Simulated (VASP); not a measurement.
```
CELL_PARAMETERS angstrom
      1.71422    -2.96911     0.00000
      1.71422     2.96911     0.00000
      0.00000     0.00000     5.19279
ATOMIC_POSITIONS crystal
  Zr 0.00000 0.00000 0.00000
  S  0.33333 0.66667 0.28909
  S  0.66667 0.33333 0.71091
```

Level of theory: PBE GGA, VASP's PBE PAW potentials (set 64) (plane waves; VASP). Run with 500 eV cut-off, 10×10×6 Γ-centred mesh, first-order Methfessel-Paxton smearing of 0.10 eV, potentials Zr_sv S.

Without a dispersion term in the relaxation, distances and binding between the weakly bound layers, chains or molecules are unreliable, and so is what depends on them.

Problem. The cell above is already compressed to nearly 20 GPa. Its ions, cell shape and volume are relaxed further at an external pressure of 20.0 GPa. Give the cell that the relaxation ends in.

Solution. 
```
CELL_PARAMETERS angstrom
      1.71103    -2.96358     0.00000
      1.71103     2.96358     0.00000
      0.00000     0.00000     5.20218
ATOMIC_POSITIONS crystal
  Zr 0.00000 0.00000 0.00000
  S  0.33333 0.66667 0.28947
  S  0.66667 0.33333 0.71053
```
Space group P-3m1 (164), at a tolerance of 0.03 Å.

Problem. How do energy and volume change from the first to the last step?

Solution. The energy (σ→0) changes by +4.1 meV/atom and the volume by -0.2 %, in 5 ionic steps. The start was already at 19.85 GPa, so these small changes are what was left to relax, not the effect of compressing the crystal from zero pressure.

| step | E(σ→0) (eV) | max force (eV/Å) | pressure (GPa) | volume (Å³) |
|---|---|---|---|---|
| 1 | -20.6063 | 0.018 | 19.85 | 52.86 |
| 2 | -20.5905 | 0.032 | 20.17 | 52.73 |
| 3 | -20.5903 | 0.032 | 20.16 | 52.73 |
| 4 | -20.5972 | 0.019 | 19.80 | 52.79 |
| 5 | -20.5939 | 0.006 | 19.97 | 52.76 |

The compound is ZrS2 in the 1T layered structure. This run relaxes it under an external pressure of 20 GPa, and doesn't test whether another structure is more stable there. Symmetry was kept, so distortions that lower it aren't found.
